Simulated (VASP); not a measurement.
Given:

```yaml
crystal:
  lattice:
    - [0.00000, 2.55920, 2.55920]
    - [2.55920, 0.00000, 2.55920]
    - [2.55920, 2.55920, 0.00000]
  atoms:
    - { symbol: Zr, position: [0.00000, 0.00000, 0.00000] }
    - { symbol: O, position: [0.24512, 0.25488, 0.24512] }
    - { symbol: O, position: [0.75000, 0.75000, 0.75000] }
```

Level of theory: PBE GGA, VASP's PBE PAW potentials (set 64) (plane waves; VASP). Settings: 600 eV cut-off, 8×8×8 Γ-centred mesh, Gaussian smearing of 0.050 eV, potentials Zr_sv O.

### Question
Which forces act on the atoms, in eV/Å?

### Answer

```json
[
 {"atom": "Zr1", "Fx": "0.000", "Fy": "-0.053", "Fz": "0.000"},
 {"atom": "O2", "Fx": "0.000", "Fy": "0.248", "Fz": "0.000"},
 {"atom": "O3", "Fx": "0.000", "Fy": "-0.195", "Fz": "0.000"}
]
```

### Question
Give the stress tensor in GPa (positive for a compressed cell).

### Answer

```
-0.25   0.00   0.73
 0.00  -0.19   0.00
 0.73   0.00  -0.25
```
The pressure is its mean diagonal, -0.23 GPa.

The compound is ZrO2 in the fluorite structure, the high-temperature cubic form, which is unstable at 0 K; the monoclinic form is the stable one. This cell was strained or had an atom moved on purpose.
